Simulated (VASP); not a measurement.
# AlC3H9 in VASP: relaxation of the atoms with PBE+D3(BJ)

Aim: the relaxation of the atoms of AlC3H9 with PBE+D3(BJ).

Everything below comes from runs of VASP 6.6.1. Logs are shortened: lines on timing, memory, paths and dates and some standing lists are left out, and cuts for length are marked.

**1. The structure**

The cell holds a molecule in a box, 13 atoms: a = 15.282 Å, b = 15.782 Å, c = 16.282 Å, α = 90.00°, β = 90.00°, γ = 90.00°.

**2. Relaxation of the atoms, PBE+D3(BJ)**

INCAR

```
SYSTEM = AlH9C3
PREC = Accurate ; ENCUT = 400
EDIFF = 1E-6 ; ISMEAR = 0
SIGMA = 0.01 ; LREAL = .FALSE.
LASPH = .TRUE. ; NELM = 80
ALGO = Fast ; ISIF = 2
LWAVE = .FALSE. ; LCHARG = .FALSE.
GGA = PE ; IVDW = 12
IBRION = 2 ; NSW = 120
EDIFFG = -0.03 ; ISYM = 0
```

KPOINTS

```
regular mesh
0
G
  1 1 1
  0 0 0
```

POSCAR

```
AlH9C3
1.0
   15.2819854619      0.0000000000      0.0000000000
    0.0000000000     15.7819854619      0.0000000000
    0.0000000000      0.0000000000     16.2819854619
Al C H
1 3 9
Selective dynamics
Direct
    0.5005751793      0.5030898572      0.5001801658  F F F
    0.5501099583      0.4176049277      0.5776087330  T T T
    0.3943464496      0.5690642864      0.5315350792  T T T
    0.5560063293      0.5227758558      0.3908669581  T T T
    0.6039019139      0.3813938742      0.5503306384  T T T
    0.5759358481      0.4465103124      0.6337570433  T T T
    0.5011197576      0.3714295313      0.5977853806  T T T
    0.3863885622      0.6262084279      0.4940907627  T T T
    0.3339011863      0.5325229569      0.5243387519  T T T
    0.3957483980      0.5895804975      0.5957843830  T T T
    0.5138785189      0.5026819138      0.3400591111  T T T
    0.6178502906      0.4884836588      0.3837799682  T T T
    0.5702376078      0.5898400994      0.3798830247  T T T
```

Potentials or basis: VASP PAW PBE potentials, release 64 (Al, C, H).

Launch:

```bash
> cat potpaw_PBE.64/Al/POTCAR potpaw_PBE.64/C/POTCAR potpaw_PBE.64/H/POTCAR > POTCAR
> mpirun -np 1 vasp_gam > vasp.out
```

OUTCAR:

```text
SYSTEM = AlH9C3
   PREC = Accurate
   ENCUT = 400
   EDIFF = 1E-6
   ISMEAR = 0
   LREAL = .FALSE.
   LASPH = .TRUE.
   NELM = 80
   ISIF = 2
   GGA = PE
   IVDW = 12
   IBRION = 2
   NSW = 120
   EDIFFG = -0.03
   ISYM = 0
 IVDW          = 12

 ion  position               nearest neighbor table
   1  0.501  0.503  0.500-   3 2.00   4 2.00   2 2.00
   2  0.550  0.418  0.578-   7 1.10   5 1.10   6 1.10   1 2.00
   3  0.394  0.569  0.532-   9 1.10  10 1.10   8 1.10   1 2.00
   4  0.556  0.523  0.391-  11 1.10  12 1.10  13 1.10   1 2.00
   5  0.604  0.381  0.550-   2 1.10
   6  0.576  0.447  0.634-   2 1.10
   7  0.501  0.371  0.598-   2 1.10
   8  0.386  0.626  0.494-   3 1.10
   9  0.334  0.533  0.524-   3 1.10
  10  0.396  0.590  0.596-   3 1.10
  11  0.514  0.503  0.340-   4 1.10
  12  0.618  0.488  0.384-   4 1.10
  13  0.570  0.590  0.380-   4 1.10

IMPORTANT INFORMATION: All symmetrisations will be switched off!
NOSYMM: (Re-)initialisation of all symmetry stuff for point group C_1.

----------------------------------------------------------------------------------------

                                     Primitive cell

  volume of cell :    3926.8904

  direct lattice vectors                    reciprocal lattice vectors
    15.281985462  0.000000000  0.000000000     0.065436523  0.000000000  0.000000000
     0.000000000 15.781985462  0.000000000     0.000000000  0.063363384  0.000000000
     0.000000000  0.000000000 16.281985462     0.000000000  0.000000000  0.061417571

  length of vectors
    15.281985462 15.781985462 16.281985462     0.065436523  0.063363384  0.061417571

  position of ions in fractional coordinates (direct lattice)
     0.500575179  0.503089857  0.500180166
     0.550109958  0.417604928  0.577608733
     0.394346450  0.569064286  0.531535079
     0.556006329  0.522775856  0.390866958
     0.603901914  0.381393874  0.550330638
     0.575935848  0.446510312  0.633757043
     0.501119758  0.371429531  0.597785381
     0.386388562  0.626208428  0.494090763
     0.333901186  0.532522957  0.524338752
     0.395748398  0.589580498  0.595784383
     0.513878519  0.502681914  0.340059111
     0.617850291  0.488483659  0.383779968
     0.570237608  0.589840099  0.379883025

  ion indices of the primitive-cell ions
   primitive index   ion index
                 1           1
                 2           2
                 3           3
                 4           4
                 5           5
                 6           6
                 7           7
                 8           8
                 9           9
                10          10
                11          11
                12          12
                13          13

----------------------------------------------------------------------------------------

 KPOINTS: regular mesh

Automatic generation of k-mesh.
 Grid dimensions read from file:
 generate k-points for:    1    1    1

 Generating k-lattice:

  Cartesian coordinates                     Fractional coordinates (reciprocal lattice)
     0.065436523  0.000000000  0.000000000     1.000000000  0.000000000  0.000000000
     0.000000000  0.063363384  0.000000000     0.000000000  1.000000000  0.000000000
     0.000000000  0.000000000  0.061417571     0.000000000  0.000000000  1.000000000

  Length of vectors
     0.065436523  0.063363384  0.061417571

  Shift w.r.t. Gamma in fractional coordinates (k-lattice)
     0.000000000  0.000000000  0.000000000

 Subroutine IBZKPT returns following result:
 ===========================================

 Found      1 irreducible k-points:

 Following reciprocal coordinates:
            Coordinates               Weight
  0.000000  0.000000  0.000000      1.000000
   k-points           NKPTS =      1   k-points in BZ     NKDIM =      1   number of bands    NBANDS=     19
   number of dos      NEDOS =    301   number of ions     NIONS =     13
   total plane-waves  NPLWV = ******
   dimension x,y,z NGX =   100 NGY =  108 NGZ =  108
   dimension x,y,z NGXF=   200 NGYF=  216 NGZF=  216
   ions per type =               1   3   9
   NGX,Y,Z   is equivalent  to a cutoff of  10.88, 11.38, 11.03 a.u.
   NGXF,Y,Z  is equivalent  to a cutoff of  21.76, 22.75, 22.05 a.u.
 SYSTEM =  AlH9C3
   PREC   = accura    normal or accurate (medium, high low for compatibility)
   ISTART =      0    job   : 0-new  1-cont  2-samecut
   ICHARG =      2    charge: 1-file 2-atom 10-const
   ISPIN  =      1    spin polarized calculation?
   LNONCOLLINEAR =      F non collinear calculations
   LSORBIT =      F    spin-orbit coupling
   LASPH  =      T    aspherical Exc in radial PAW
   ENCUT  =  400.0 eV  29.40 Ry    5.42 a.u.  24.92 25.74 26.55*2*pi/ulx,y,z
   NELM   =     80;   NELMIN=  2; NELMDL= -5     # of ELM steps
   EDIFF  = 0.1E-05   stopping-criterion for ELM
   LREAL  =      F    real-space projection
   EDIFFG = -.3E-01   stopping-criterion for IOM
   NSW    =    120    number of steps for IOM
   IBRION =      2    ionic relax: 0-MD 1-quasi-New 2-CG
   NFREE  =      1    steps in history (QN), initial steepest desc. (CG)
   ISIF   =      2    stress and relaxation
   ISYM   =      0    0-nonsym 1-usesym 2-fastsym
   POTIM  = 0.5000    time-step for ionic-motion
   TEBEG  =    0.0;   TEEND  =   0.0 temperature during run
   PSTRESS=    0.0 pullay stress
   NELECT =      24.0000    total number of electrons
   NUPDOWN=      -1.0000    fix difference up-down
   EMIN   =  10.00;   EMAX   =-10.00  energy-range for DOS
   EFERMI =   0.00;   METHOD = LEGACY
   ISMEAR =     0;   SIGMA  =   0.01  broadening in eV -4-tet -1-fermi 0-gaus
   EFERMI_NEDOS =   21; number of points for ismear=-14 and -15
   IALGO  =     68    algorithm
   IMIX   =      4    mixing-type and parameters
     AMIX     =   0.40;   BMIX     =  1.00
     AMIX_MAG =   1.60;   BMIX_MAG =  1.00
  volume/ion in A,a.u.               =     302.07      2038.46
  Fermi-wavevector in a.u.,A,eV,Ry     =   0.299315  0.565624  1.218942  0.089590
  Thomas-Fermi vector in A             =   1.166590
   LORBIT       =      0    0 simple, 1 ext, 2 COOP (PROOUT), +10 PAW based schemes
   GGA     = PE    functional components
   LHFCALC =     F    Hartree Fock is set to
   AEXX    =    0.0000 exact exchange contribution
   IVDW    =    12    specifies the selected vdW correction
   LEPSILON=     F    determine dielectric tensor
   LRPA    =     F    only Hartree local field effects (RPA)
 conjugate gradient relaxation of ions
 non-spin polarized calculation
 RMM-DIIS sequential band-by-band and
 Gauss-broadening in eV      SIGMA  =   0.01
  energy-cutoff  :      400.00
  volume of cell :     3926.89
 maximum number of plane-waves:     35650
 NGX is ok and might be reduce to    98
   NGX = 49   NGY = 51   NGZ = 53

--------------------------------------- Ionic step        1  -------------------------------------------

 number of electron      23.9999996 magnetization

 Free energy of the ion-electron system (eV)
  ---------------------------------------------------
  ext. energy  EPLUGINS =         0.00000000
  ---------------------------------------------------
  free energy    TOTEN  =       -63.50445904 eV

  energy without entropy =      -63.50445904  energy(sigma->0) =      -63.50445904

------------------------ aborting loop because EDIFF is reached ----------------------------------------

 Edisp (eV)   -0.20914

 E8    (eV) :    -0.0668

  FORCE on cell =-STRESS in cart. coord.  units (eV):
  Direction    XX          YY          ZZ          XY          YZ          ZX
  --------------------------------------------------------------------------------------
  -------------------------------------------------------------------------------------
  Total      -0.99063    -0.72187    -1.34202     0.74003     0.54133     0.40112
  in kB      -0.40418    -0.29452    -0.54755     0.30193     0.22086     0.16366
  external pressure =       -0.42 kB  Pullay stress =        0.00 kB
[... 130 lines left out ...]
  FREE ENERGIE OF THE ION-ELECTRON SYSTEM (eV)
  ---------------------------------------------------
  free  energy   TOTEN  =       -63.7272122264 eV

  energy  without entropy=      -63.7272122264  energy(sigma->0) =      -63.72721223

[... ionic steps 4 to 14 ...]

--------------------------------------- Ionic step       15  -------------------------------------------

 number of electron      24.0000003 magnetization

------------------------ aborting loop because EDIFF is reached ----------------------------------------

 Edisp (eV)   -0.21228

 E8    (eV) :    -0.0677
[... 91 lines left out ...]
  energy  without entropy=      -63.7460006680  energy(sigma->0) =      -63.74600067

--------------------------------------- Ionic step       17  -------------------------------------------

 number of electron      24.0000003 magnetization

 Free energy of the ion-electron system (eV)
  ---------------------------------------------------
  ext. energy  EPLUGINS =         0.00000000
  ---------------------------------------------------
  free energy    TOTEN  =       -63.53379337 eV

  energy without entropy =      -63.53379337  energy(sigma->0) =      -63.53379337

 E-fermi :  -6.0402     XC(G=0):  -0.4756

 val. band max:       -6.1292466088   @ k =   0.0000   0.0000   0.0000
 cond. band min:      -1.0662960558   @ k =   0.0000   0.0000   0.0000
 fundamental gap:      5.0629505530
 Fermi energy:        -6.0401909223

 k-point     1 :       0.0000    0.0000    0.0000
  band No.  band energies     occupation
      1     -16.4713      2.00000
      2     -16.1253      2.00000
      3     -16.1166      2.00000
      4      -9.2907      2.00000
      5      -9.2687      2.00000
      6      -9.2514      2.00000
[... 11 lines left out ...]
     18       0.4231      0.00000
     19       0.5140      0.00000
[... 42 lines left out ...]
  FREE ENERGIE OF THE ION-ELECTRON SYSTEM (eV)
  ---------------------------------------------------
  free  energy   TOTEN  =       -63.7460772986 eV

  energy  without entropy=      -63.7460772986  energy(sigma->0) =      -63.74607730

 reached required accuracy - stopping structural energy minimisation
```

It took 18 min on 1 thread of Intel Xeon 6975P-C (Granite Rapids), shared host; peak memory 1.8 GiB.

Results:

```
Free energy                     : -63.7461 eV
Energy gained by relaxing       : 2.5 meV/atom
Ionic steps                     : 17
Gap between the frontier levels : 5.06 eV
Dispersion energy per atom      : -0.016 eV
```

The path:
| step | energy change (eV) | largest force (eV/Å) | pressure (GPa) |
| --- | --- | --- | --- |
| 1 | 0.0000 | 0.4876 | -0.04 |
| 2 | 0.0069 | 0.5942 | -0.10 |
| 3 | -0.0136 | 0.1498 | -0.07 |
| 4 | -0.0177 | 0.1124 | -0.07 |
| 5 | -0.0198 | 0.3076 | -0.07 |
| 6 | -0.0211 | 0.2845 | -0.07 |
| 7 | -0.0245 | 0.2147 | -0.06 |
| 8 | -0.0290 | 0.1249 | -0.06 |
| 9 | -0.0285 | 0.2382 | -0.04 |
| 10 | -0.0304 | 0.0818 | -0.05 |
| 11 | -0.0308 | 0.0664 | -0.05 |
| 12 | -0.0317 | 0.0584 | -0.04 |
| 13 | -0.0317 | 0.1458 | -0.03 |
| 14 | -0.0320 | 0.0914 | -0.04 |
| 15 | -0.0324 | 0.0559 | -0.04 |
| 16 | -0.0324 | 0.0561 | -0.04 |
| 17 | -0.0325 | 0.0533 | -0.04 |

Final structure:
```
Al C H
1.0
    15.28199    0.00000    0.00000
     0.00000   15.78199    0.00000
     0.00000    0.00000   16.28199
Al C H
1 3 9
Direct
  0.50058 0.50309 0.50018
  0.54948 0.41860 0.57602
  0.39633 0.56864 0.53107
  0.55578 0.52223 0.39276
  0.60375 0.38233 0.54882
  0.57464 0.44894 0.63234
  0.49939 0.37301 0.59660
  0.38783 0.62581 0.49314
  0.33641 0.53034 0.52358
  0.39771 0.58830 0.59599
  0.51205 0.50222 0.34241
  0.61782 0.48767 0.38526
  0.56888 0.59007 0.38213
```

Caveat: the cutoff is under 1.25 times the usual one of these potentials, so pressure, stress and relaxed cells hold a basis-set (Pulay) error.
